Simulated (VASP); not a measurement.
OSZICAR of a VASP run on CoPt (L1_0):

File OSZICAR:
```
       N       E                     dE             d eps       ncg     rms          rms(c)
DAV:   1     0.100964684899E+03    0.10096E+03   -0.89011E+03  7976   0.153E+03
DAV:   2    -0.131286626264E+02   -0.11409E+03   -0.10566E+03  8212   0.291E+02
DAV:   3    -0.172097498456E+02   -0.40811E+01   -0.39413E+01  9208   0.669E+01
DAV:   4    -0.172610150865E+02   -0.51265E-01   -0.51228E-01  9310   0.642E+00
DAV:   5    -0.172625310281E+02   -0.15159E-02   -0.15159E-02  9614   0.120E+00    0.182E+01
DAV:   6    -0.179295105392E+02   -0.66698E+00   -0.12417E+01  8114   0.852E+01    0.190E+01
DAV:   7    -0.159918891503E+02    0.19376E+01   -0.10070E+01  9796   0.899E+01    0.991E+00
DAV:   8    -0.157884169106E+02    0.20347E+00   -0.47831E-01 10194   0.127E+01    0.454E+00
DAV:   9    -0.157233744254E+02    0.65042E-01   -0.14562E-01 10938   0.863E+00    0.146E+00
DAV:  10    -0.157176516893E+02    0.57227E-02   -0.17589E-02 12028   0.247E+00    0.467E-01
DAV:  11    -0.157171603403E+02    0.49135E-03   -0.82845E-04 10414   0.367E-01    0.164E-01
DAV:  12    -0.157170746056E+02    0.85735E-04   -0.11254E-04 10488   0.162E-01    0.586E-02
DAV:  13    -0.157170773341E+02   -0.27285E-05   -0.23420E-05  9954   0.896E-02    0.417E-02
DAV:  14    -0.157170743842E+02    0.29499E-05   -0.31826E-06  6502   0.471E-02    0.184E-02
DAV:  15    -0.157170741876E+02    0.19659E-06   -0.28986E-06  5864   0.359E-02
   1 F= -.15717074E+02 E0= -.15716747E+02  d E =-.157171E+02  mag=     2.0538
       N       E                     dE             d eps       ncg     rms          rms(c)
DAV:   1    -0.157175979503E+02   -0.52357E-03   -0.90025E-03  8122   0.137E+00    0.173E-01
DAV:   2    -0.157172337486E+02    0.36420E-03   -0.18701E-03  8820   0.910E-01    0.133E-01
DAV:   3    -0.157172404286E+02   -0.66800E-05   -0.11592E-03  9516   0.102E+00    0.166E-01
DAV:   4    -0.157170940538E+02    0.14637E-03   -0.22841E-04  9544   0.459E-01    0.399E-02
DAV:   5    -0.157170899050E+02    0.41488E-05   -0.78317E-06  9672   0.339E-02    0.226E-02
DAV:   6    -0.157170875438E+02    0.23611E-05   -0.23690E-06  7632   0.353E-02    0.332E-03
DAV:   7    -0.157170875974E+02   -0.53519E-07   -0.53958E-07  4124   0.110E-02
   2 F= -.15717088E+02 E0= -.15716761E+02  d E =-.134097E-04  mag=     2.0475
       N       E                     dE             d eps       ncg     rms          rms(c)
DAV:   1    -0.157173557128E+02   -0.26817E-03   -0.40925E-03  8092   0.930E-01    0.116E-01
DAV:   2    -0.157171900783E+02    0.16563E-03   -0.84695E-04  8772   0.611E-01    0.898E-02
DAV:   3    -0.157171936360E+02   -0.35577E-05   -0.52271E-04  9492   0.684E-01    0.112E-01
DAV:   4    -0.157171268744E+02    0.66762E-04   -0.10438E-04  9522   0.311E-01    0.270E-02
DAV:   5    -0.157171249042E+02    0.19702E-05   -0.35561E-06  8046   0.231E-02    0.151E-02
DAV:   6    -0.157171238305E+02    0.10736E-05   -0.10091E-06  4710   0.233E-02    0.225E-03
DAV:   7    -0.157171238717E+02   -0.41133E-07   -0.40158E-07  4004   0.994E-03
   3 F= -.15717124E+02 E0= -.15716797E+02  d E =-.496840E-04  mag=     2.0517
       N       E                     dE             d eps       ncg     rms          rms(c)
DAV:   1    -0.157170838749E+02    0.39956E-04   -0.14904E-04  8152   0.177E-01    0.223E-02
DAV:   2    -0.157170778339E+02    0.60410E-05   -0.31412E-05  8874   0.119E-01    0.171E-02
DAV:   3    -0.157170778892E+02   -0.55317E-07   -0.19410E-05  9488   0.132E-01    0.215E-02
DAV:   4    -0.157170754666E+02    0.24225E-05   -0.36891E-06  6986   0.589E-02    0.531E-03
DAV:   5    -0.157170753943E+02    0.72318E-07   -0.16199E-07  4034   0.509E-03
   4 F= -.15717075E+02 E0= -.15716749E+02  d E =-.120670E-05  mag=     2.0524
```

**Question.** Which electronic solver shows in the log?

**Answer.** It is blocked Davidson (ALGO = Normal, or the opening steps of other solvers). The INCAR had ALGO = Normal.

**Question.** How was spin treated?

**Answer.** Collinear spin (ISPIN = 2): the summary line carries one mag value, 2.05 μB in the cell.

**Question.** Can the final energy be trusted as converged?

**Answer.** The calculation finished and met its thresholds. It stopped with EDIFF = 1E-6, NELM = 100, NSW = 60 and EDIFFG = -0.01 after 4 ionic steps (LDA (Ceperley-Alder, Perdew-Zunger), plane waves, VASP's LDA PAW potentials (set 64)).

The compound is CoPt in the L1_0 structure. This run relaxes it. Symmetry was kept, so distortions that lower it aren't found. The start is the result of an earlier pass.
